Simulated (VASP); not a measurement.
Calculation: TPSS meta-GGA, VASP's PBE PAW potentials (set 64) (plane waves; VASP 6.6.1).

The input files of a VASP run:

File POSCAR:
```
PtS2
1.0
  1.7784780517  -3.0804144168   0.0000000000
  1.7784780517   3.0804144168   0.0000000000
  0.0000000000   0.0000000000   7.4319995758
Pt S
1 2
Cartesian
  3.5569561034   0.0000000000   0.0000000000
  1.7784780517   1.0268068592   1.2410162251
  1.7784780517  -1.0268068592   6.1909833507
```

**KPOINTS**
```
Automatic
0
gamma
 7 7 3
```

INCAR:
```
ISIF = 3
LMIXTAU = .TRUE.
LMAXMIX = 6   # l cut-off of mixed one-centre charges
LASPH = .TRUE.   # aspherical one-centre terms
NELM = 100   # most electronic steps
IBRION = 2   # conjugate gradients
ISMEAR = 0
SYSTEM = PtS2
SIGMA = 0.05   # width (eV)
PREC = Accurate
EDIFFG = -0.02   # ionic stop
ENCUT = 520   # plane-wave cut-off (eV)
METAGGA = TPSS
LWAVE = .FALSE.
ALGO = Normal   # blocked Davidson
NSW = 60
LREAL = .FALSE.   # projection in real space or not
EDIFF = 1E-6   # SCF stop (eV)
LCHARG = .FALSE.
```

POTCAR, in this order: Pt S (PBE.64 set). Program: vasp_std.

The resulting files:

### OSZICAR
```
       N       E                     dE             d eps       ncg     rms          rms(c)
DAV:   1     0.119165617270E+03    0.11917E+03   -0.10139E+04   608   0.128E+03
DAV:   2    -0.188863808430E+02   -0.13805E+03   -0.13414E+03   762   0.242E+02
DAV:   3    -0.262382208561E+02   -0.73518E+01   -0.73105E+01   796   0.632E+01
DAV:   4    -0.263554890626E+02   -0.11727E+00   -0.11724E+00   800   0.849E+00
DAV:   5    -0.263581569238E+02   -0.26679E-02   -0.26678E-02   827   0.118E+00    0.195E+01
DAV:   6    -0.256732109258E+02    0.68495E+00   -0.13978E+01   600   0.451E+01    0.111E+01
DAV:   7    -0.259883406472E+02   -0.31513E+00   -0.56365E+00   649   0.248E+01    0.381E+00
DAV:   8    -0.260605353586E+02   -0.72195E-01   -0.17895E-01   761   0.378E+00    0.157E+00
DAV:   9    -0.260320240100E+02    0.28511E-01   -0.52884E-02   775   0.188E+00    0.555E-01
DAV:  10    -0.260603042297E+02   -0.28280E-01   -0.11497E-02   635   0.106E+00    0.360E-01
DAV:  11    -0.260438795005E+02    0.16425E-01   -0.64450E-03   705   0.102E+00    0.190E-01
DAV:  12    -0.260627175168E+02   -0.18838E-01   -0.10459E-02   628   0.108E+00    0.436E-02
DAV:  13    -0.260641191089E+02   -0.14016E-02   -0.42972E-04   852   0.253E-01    0.295E-02
DAV:  14    -0.260641036195E+02    0.15489E-04   -0.94182E-05   698   0.111E-01    0.136E-02
DAV:  15    -0.260642369915E+02   -0.13337E-03   -0.29345E-05   628   0.743E-02    0.847E-03
DAV:  16    -0.260642625210E+02   -0.25530E-04   -0.19488E-05   670   0.440E-02    0.424E-03
DAV:  17    -0.260642659437E+02   -0.34227E-05   -0.14482E-06   629   0.131E-02    0.329E-03
DAV:  18    -0.260642657835E+02    0.16020E-06   -0.83517E-08   342   0.299E-03
   1 F= -.26064266E+02 E0= -.26064266E+02  d E =-.260643E+02
```

File OUTCAR:
```
------------------------ aborting loop because EDIFF is reached ----------------------------------------
  FORCE on cell =-STRESS in cart. coord.  units (eV):
  Direction    XX          YY          ZZ          XY          YZ          ZX
  --------------------------------------------------------------------------------------
  Total        0.0504204      0.0504204     -0.0509831     -0.0000000      0.0000000      0.0000000
  in kB        0.9920280      0.9920281     -1.0030992     -0.0000000      0.0000000      0.0000000
  external PRESSURE =       0.3269856 kB  Pullay stress =       0.0000000 kB
  volume of cell :       81.43
      direct lattice vectors                 reciprocal lattice vectors
     1.778478052 -3.080414417  0.000000000     0.281139258 -0.162315823  0.000000000
     1.778478052  3.080414417  0.000000000     0.281139258  0.162315823  0.000000000
     0.000000000  0.000000000  7.431999576     0.000000000  0.000000000  0.134553291
 POSITION                                       TOTAL-FORCE (eV/Angst)
 -----------------------------------------------------------------------------------
      0.00000      0.00000      0.00000         0.000000     -0.000000      0.000000
      1.77848      1.02681      1.24102         0.000000      0.000000     -0.016398
      1.77848     -1.02681      6.19098        -0.000000     -0.000000      0.016398
 -----------------------------------------------------------------------------------
    total drift:                                0.000000      0.000000      0.000000
  FREE ENERGIE OF THE ION-ELECTRON SYSTEM (eV)
  ---------------------------------------------------
  free  energy   TOTEN  =       -26.0642657835 eV

  energy  without entropy=      -26.0642657835  energy(sigma->0) =      -26.06426578

 reached required accuracy - stopping structural energy minimisation
```
(Selected blocks of OUTCAR.)

File OUTCAR:
```
 val. band max:        1.8272330159   @ k =   0.0000   0.1429   0.3333

 cond. band min:       3.7284074732   @ k =   0.0000   0.2857   0.3333


 Fermi energy:         2.0967229217

 k-point     1 :       0.0000    0.0000    0.0000
  band No.  band energies     occupation
      1     -12.3599      2.00000
      2     -10.1991      2.00000
      3      -3.6647      2.00000
      4      -3.6647      2.00000
      5      -3.4883      2.00000
      6      -1.0948      2.00000
      7      -1.0948      2.00000
      8       0.9164      2.00000
      9       1.2777      2.00000
     10       1.5827      2.00000
     11       1.5827      2.00000
     12       5.0778      0.00000
     13       5.0779      0.00000
     14       7.3716      0.00000
     15       7.9851      0.00000

 k-point     2 :       0.1429    0.0000    0.0000
  band No.  band energies     occupation
      1     -12.1120      2.00000
      2     -10.2469      2.00000
      3      -3.6513      2.00000
      4      -3.5091      2.00000
      5      -3.2557      2.00000
      6      -1.4938      2.00000
      7      -1.2724      2.00000
      8       0.1883      2.00000
      9       1.5787      2.00000
     10       1.6455      2.00000
     11       1.7484      2.00000
     12       4.1336      0.00000
     13       4.8089      0.00000
     14       8.0560      0.00000
     15       8.8884      0.00000

 k-point     3 :       0.2857    0.0000    0.0000
  band No.  band energies     occupation
      1     -11.4713      2.00000
      2     -10.3551      2.00000
      3      -3.6320      2.00000
      4      -3.2104      2.00000
      5      -2.8503      2.00000
      6      -2.3312      2.00000
      7      -1.3576      2.00000
      8      -0.2932      2.00000
      9       1.0728      2.00000
     10       1.2653      2.00000
     11       1.5554      2.00000
     12       3.8394      0.00000
     13       4.6697      0.00000
     14       8.0877      0.00000
     15       9.2456      0.00000
...
```

Without a dispersion term in the relaxation, distances and binding between the weakly bound layers, chains or molecules are unreliable, and so is what depends on them. Unless said otherwise, spin-orbit coupling is left out, though it shifts the bands of the heavy elements here.

The compound is PtS2 in the 1T layered structure. It was relaxed first, which changed the volume by +49 %, nearly all of it from the layers drifting apart without a dispersion term, so the bands are not those of the real bulk crystal. The band edges printed are the extremes on the 7×7×3 mesh only; the true edges can lie between its points, which makes the gap read too wide. The start is the result of an earlier pass.
